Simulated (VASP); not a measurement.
Computed with optB88-vdW, VASP's PBE PAW potentials (set 64) (plane waves; VASP).

Input for VASP

**INCAR**
```
SYSTEM = PtSe2
PREC = Normal
ENCUT = 400
EDIFF = 1E-5
NELM = 100
ALGO = Fast
LREAL = .FALSE.
LASPH = .TRUE.
ISMEAR = 0
SIGMA = 0.05
GGA = BO
PARAM1 = 0.1833333333
PARAM2 = 0.22
LUSE_VDW = .TRUE.
AGGAC = 0.0
LMAXMIX = 6
LWAVE = .FALSE.
LCHARG = .FALSE.
NELMIN = 4
IBRION = 2
ISIF = 2
NSW = 20
EDIFFG = -0.03
```

File KPOINTS:
```
Automatic mesh
0
Gamma
9 9 6
0 0 0
```

File POSCAR:
```
PtSe2
1.0
  3.7985522209   0.0000000000   0.0000000000
 -1.8992761105   3.2896429781   0.0000000000
  0.0000000000   0.0000000000   5.1120723113
Pt Se
1 2
Cartesian
  0.0000000000   0.0000000000   0.0000000000
 -0.0000018993   2.1930964153   1.3035784394
  1.8992780097   1.0965465628   3.8084938719
```

POTCAR, in this order: Pt Se (PBE.64 set). Program: vasp_std.

The run wrote:

File OUTCAR:
```
 ion  position               nearest neighbor table
   1  0.000  0.000  0.000-   2 2.55   3 2.55   3 2.55   2 2.55   3 2.55   2 2.55
   2  0.333  0.667  0.255-   1 2.55   1 2.55   1 2.55
   3  0.667  0.333  0.745-   1 2.55   1 2.55   1 2.55
  LATTYP: Found a hexagonal cell.
 ALAT       =     3.7985522209
 C/A-ratio  =     1.3457949276
 Subroutine PRICEL returns:
 Original cell was already a primitive cell.
 Subroutine GETGRP returns: Found 12 space group operations
The static configuration has the point symmetry D_3d.
The dynamic configuration has the point symmetry D_3d.
 Subroutine INISYM returns: Found 12 space group operations
 Subroutine IBZKPT returns following result:
 Found     62 irreducible k-points:

 Following reciprocal coordinates:
            Coordinates               Weight
  0.000000  0.000000  0.000000      1.000000
  0.111111 -0.000000  0.000000      6.000000
  0.222222 -0.000000  0.000000      6.000000
  0.333333  0.000000  0.000000      6.000000
  0.444444 -0.000000  0.000000      6.000000
  0.111111  0.111111  0.000000      6.000000
  0.222222  0.111111  0.000000     12.000000
  0.333333  0.111111  0.000000     12.000000
  0.444444  0.111111  0.000000      6.000000
  0.222222  0.222222  0.000000      6.000000
  0.333333  0.222222  0.000000     12.000000
  0.333333  0.333333  0.000000      2.000000
  0.000000  0.000000  0.166667      2.000000
  0.111111 -0.000000  0.166667      6.000000
  0.000000  0.111111  0.166667      6.000000
  0.222222 -0.000000  0.166667      6.000000
  0.000000  0.222222  0.166667      6.000000
  0.333333  0.000000  0.166667      6.000000
  0.000000  0.333333  0.166667      6.000000
  0.444444 -0.000000  0.166667      6.000000
  0.000000  0.444444  0.166667      6.000000
  0.111111  0.111111  0.166667     12.000000
...
```

OSZICAR:
```
       N       E                     dE             d eps       ncg     rms          rms(c)
DAV:   1     0.103173777058E+03    0.10317E+03   -0.86718E+03  1932   0.103E+03
DAV:   2    -0.515131426817E+01   -0.10833E+03   -0.10595E+03  2406   0.212E+02
DAV:   3    -0.910868146154E+01   -0.39574E+01   -0.39410E+01  2308   0.440E+01
DAV:   4    -0.913666654352E+01   -0.27985E-01   -0.27982E-01  2224   0.405E+00
DAV:   5    -0.913700816893E+01   -0.34163E-03   -0.34162E-03  2343   0.422E-01    0.112E+01
RMM:   6    -0.862120024905E+01    0.51581E+00   -0.41539E+00  1860   0.130E+01    0.707E+00
RMM:   7    -0.838601228850E+01    0.23519E+00   -0.47733E-01  1860   0.499E+00    0.355E+00
RMM:   8    -0.837334340043E+01    0.12669E-01   -0.46373E-02  1860   0.139E+00    0.705E-01
RMM:   9    -0.836959603277E+01    0.37474E-02   -0.94240E-03  1860   0.766E-01    0.130E-01
RMM:  10    -0.836972519431E+01   -0.12916E-03   -0.13799E-03  1862   0.257E-01    0.433E-02
RMM:  11    -0.836976634159E+01   -0.41147E-04   -0.24743E-04  1867   0.110E-01    0.263E-02
RMM:  12    -0.836976990109E+01   -0.35595E-05   -0.52695E-05  1523   0.544E-02
   1 F= -.83697699E+01 E0= -.83694513E+01  d E =-.836977E+01
       N       E                     dE             d eps       ncg     rms          rms(c)
DAV:   1    -0.836995193262E+01   -0.18559E-03   -0.11557E-02  2196   0.637E-01    0.445E-02
RMM:   2    -0.836997914033E+01   -0.27208E-04   -0.37179E-04  1814   0.125E-01    0.212E-02
RMM:   3    -0.836998042094E+01   -0.12806E-05   -0.31725E-05  1319   0.458E-02    0.127E-02
RMM:   4    -0.836997996067E+01    0.46027E-06   -0.44261E-06  1029   0.165E-02
   2 F= -.83699800E+01 E0= -.83696672E+01  d E =-.210060E-03
```

OUTCAR:
```
------------------------ aborting loop because EDIFF is reached ----------------------------------------
  FORCE on cell =-STRESS in cart. coord.  units (eV):
  Direction    XX          YY          ZZ          XY          YZ          ZX
  --------------------------------------------------------------------------------------
  Total        0.0079940      0.0079940      0.0555500     -0.0000000      0.0000000      0.0000000
  in kB        0.2004989      0.2004989      1.3932565     -0.0000000      0.0000000      0.0000000
  external PRESSURE =       0.5980848 kB  Pullay stress =       0.0000000 kB
  volume of cell :       63.88
      direct lattice vectors                 reciprocal lattice vectors
     3.798552221  0.000000000  0.000000000     0.263258195  0.151992178  0.000000000
    -1.899276111  3.289642978  0.000000000     0.000000000  0.303984355  0.000000000
     0.000000000  0.000000000  5.112072311     0.000000000  0.000000000  0.195615386
 POSITION                                       TOTAL-FORCE (eV/Angst)
 -----------------------------------------------------------------------------------
      3.79855      0.00000      5.11207         0.000000      0.000000      0.000000
     -0.00000      2.19310      1.30615        -0.000000      0.000000      0.026105
      1.89928      1.09655      3.80592        -0.000000      0.000000     -0.026105
 -----------------------------------------------------------------------------------
    total drift:                               -0.000000      0.000000      0.000000
  FREE ENERGIE OF THE ION-ELECTRON SYSTEM (eV)
  ---------------------------------------------------
  free  energy   TOTEN  =        -8.3699799607 eV

  energy  without entropy=       -8.3693544285  energy(sigma->0) =       -8.36966719

 reached required accuracy - stopping structural energy minimisation
```
(Selected blocks of OUTCAR.)

CONTCAR:
```
PtSe2
   1.00000000000000
     3.7985522209000000    0.0000000000000000    0.0000000000000000
    -1.8992761105000000    3.2896429780999998    0.0000000000000000
     0.0000000000000000    0.0000000000000000    5.1120723113000004
  Pt              Se
     1     2
Direct
     1.0000000000000000    0.0000000000000000    1.0000000000000000
     0.3333330000000032    0.6666669999999968    0.2555025604026856
     0.6666669999999968    0.3333330000000032    0.7444974395973144
```

**OUTCAR**
```
 val. band max:        5.7056725148   @ k =   0.0000   0.3333   0.3333

 cond. band min:       5.7905596647   @ k =  -0.1111   0.4444   0.1667


 Fermi energy:         5.7115526242

 k-point     1 :       0.0000    0.0000    0.0000
  band No.  band energies     occupation
      1      -9.4838      2.00000
      2      -7.0021      2.00000
      3      -0.9670      2.00000
      4      -0.1825      2.00000
      5      -0.1824      2.00000
      6       2.0728      2.00000
      7       2.0728      2.00000
      8       3.2802      2.00000
      9       4.7457      2.00000
     10       4.7457      2.00000
     11       6.1665      0.00000
     12       6.9487      0.00000
     13       6.9487      0.00000
     14       9.4571      0.00000
     15       9.5000      0.00000

 k-point     2 :       0.1111   -0.0000    0.0000
  band No.  band energies     occupation
      1      -9.3613      2.00000
      2      -7.0506      2.00000
      3      -0.8107      2.00000
      4      -0.1037      2.00000
      5      -0.0912      2.00000
      6       1.8917      2.00000
      7       1.9865      2.00000
      8       3.0236      2.00000
      9       4.2985      2.00000
     10       4.6074      2.00000
     11       5.6506      1.91507
     12       7.0033      0.00000
     13       7.0150      0.00000
     14      10.1662      0.00000
     15      10.2905      0.00000

 k-point     3 :       0.2222   -0.0000    0.0000
  band No.  band energies     occupation
      1      -9.0177      2.00000
      2      -7.1822      2.00000
      3      -0.3963      2.00000
      4       0.0973      2.00000
      5       0.1875      2.00000
      6       1.1308      2.00000
      7       1.8379      2.00000
      8       2.5605      2.00000
      9       3.8252      2.00000
     10       4.1624      2.00000
     11       4.6757      2.00000
     12       7.0382      0.00000
     13       7.2636      0.00000
     14      10.6795      0.00000
     15      11.4810      0.00000
...
```

Unless said otherwise, spin-orbit coupling is left out, though it shifts the bands of the heavy elements here.

The compound is PtSe2 in the 1T layered structure. This run relaxes the ions in a fixed cell. The result is metallic: bands 11, 12 and 13 cross the Fermi level, so the printed "val. band max" and "cond. band min" are only the mesh levels just below and above it, not the edges of a gap. Symmetry was kept, so distortions that lower it aren't found.
